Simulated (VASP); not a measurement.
Calculation: LDA (Ceperley-Alder, Perdew-Zunger), VASP's LDA PAW potentials (set 64) (plane waves; VASP).

VASP input:

POSCAR:
```
TiSe2
1.0
  1.7211662336  -2.9811474297   0.0000000000
  1.7211662336   2.9811474297   0.0000000000
  0.0000000000   0.0000000000   5.7666863871
Ti Se
1 2
Cartesian
  1.7211662336  -2.9811474297   0.0000000000
  1.7211662336   0.9937177973   1.5376143012
  1.7211662336  -0.9937177973   4.2290720859
```

INCAR:
```
# general
SYSTEM =TiSe2
PREC   =Accurate
ENCUT  =400
LREAL  =.FALSE.
LASPH  =.TRUE.
ICHARG =11

# electronic loop
EDIFF  =1E-7
NELM   =100
ALGO   =Normal
LMAXMIX=4

# smearing
ISMEAR =0
SIGMA  =0.05

# output
LWAVE  =.FALSE.
LCHARG =.FALSE.
LORBIT =11
```

File KPOINTS:
```
k-points along high-symmetry lines
10
Line-mode
Reciprocal
  0.000000   0.000000   0.000000 ! GAMMA
  0.500000  -0.000000   0.000000 ! M

  0.500000  -0.000000   0.000000 ! M
  0.333333   0.333333   0.000000 ! K

  0.333333   0.333333   0.000000 ! K
  0.000000   0.000000   0.000000 ! GAMMA

  0.000000   0.000000   0.000000 ! GAMMA
  0.000000   0.000000   0.500000 ! A

  0.000000   0.000000   0.500000 ! A
  0.500000  -0.000000   0.500000 ! L

  0.500000  -0.000000   0.500000 ! L
  0.333333   0.333333   0.500000 ! H

  0.333333   0.333333   0.500000 ! H
  0.000000   0.000000   0.500000 ! A

  0.500000  -0.000000   0.500000 ! L
  0.500000  -0.000000   0.000000 ! M

  0.333333   0.333333   0.500000 ! H
  0.333333   0.333333   0.000000 ! K
```

POTCAR, in this order: Ti_sv Se (LDA.64 set). Program: vasp_std. Read from the step before: CHGCAR.

What VASP printed:

**OSZICAR**
```
       N       E                     dE             d eps       ncg     rms          rms(c)
DAV:   1     0.171568168539E+03    0.17157E+03   -0.10354E+04  2880   0.125E+03
DAV:   2    -0.588916982473E+01   -0.17746E+03   -0.17594E+03  3456   0.341E+02
DAV:   3    -0.191035097615E+02   -0.13214E+02   -0.12802E+02  4392   0.890E+01
DAV:   4    -0.194493650608E+02   -0.34586E+00   -0.34472E+00  3496   0.139E+01
DAV:   5    -0.194627884351E+02   -0.13423E-01   -0.13420E-01  4320   0.217E+00
DAV:   6    -0.194629063694E+02   -0.11793E-03   -0.11793E-03  3512   0.192E-01
DAV:   7    -0.194629087703E+02   -0.24009E-05   -0.24011E-05  4424   0.222E-02
DAV:   8    -0.194629087929E+02   -0.22552E-07   -0.22785E-07  3336   0.215E-03
   1 F= -.19462909E+02 E0= -.19460796E+02  d E =-.422569E-02
```

**OUTCAR**
```
 val. band max:        6.1230495548   @ k =   0.4630   0.0741   0.0000

 cond. band min:       6.1241709858   @ k =   0.0000   0.0000   0.4444



 k-point     1 :       0.0000    0.0000    0.0000
  band No.  band energies     occupation
      1     -50.9367      2.00000
      2     -27.5887      2.00000
      3     -27.5542      2.00000
      4     -27.5542      2.00000
      5      -8.6548      2.00000
      6      -6.8853      2.00000
      7      -0.1360      2.00000
      8       3.4696      2.00000
      9       3.4696      2.00000
     10       6.2632      0.00008
     11       6.2632      0.00008
     12       6.2828      0.00001
     13       6.2937      0.00000
     14       6.4778      0.00000
     15       6.4778      0.00000
     16       9.2012      0.00000

 k-point     2 :       0.0556    0.0000    0.0000
  band No.  band energies     occupation
      1     -50.9361      2.00000
      2     -27.5878      2.00000
      3     -27.5581      2.00000
      4     -27.5551      2.00000
      5      -8.6167      2.00000
      6      -6.8727      2.00000
      7      -0.0865      2.00000
      8       3.3786      2.00000
      9       3.4803      2.00000
     10       5.8149      2.00000
     11       5.9751      1.99997
     12       6.2493      0.00039
     13       6.2737      0.00002
     14       6.6798      0.00000
     15       6.7273      0.00000
     16       9.0974      0.00000

 k-point     3 :       0.1111    0.0000    0.0000
  band No.  band energies     occupation
      1     -50.9350      2.00000
      2     -27.5853      2.00000
      3     -27.5692      2.00000
      4     -27.5576      2.00000
      5      -8.5045      2.00000
      6      -6.8363      2.00000
      7       0.0593      2.00000
      8       3.1371      2.00000
      9       3.5091      2.00000
     10       5.0336      2.00000
     11       5.5987      2.00000
     12       6.0923      1.62886
     13       6.2281      0.00323
     14       6.8378      0.00000
...
```

The density is held fixed in this step, so its total energy and stress have no physical meaning.

The compound is TiSe2 in the 1T layered structure. It was relaxed first, which changed the volume by -9 %.
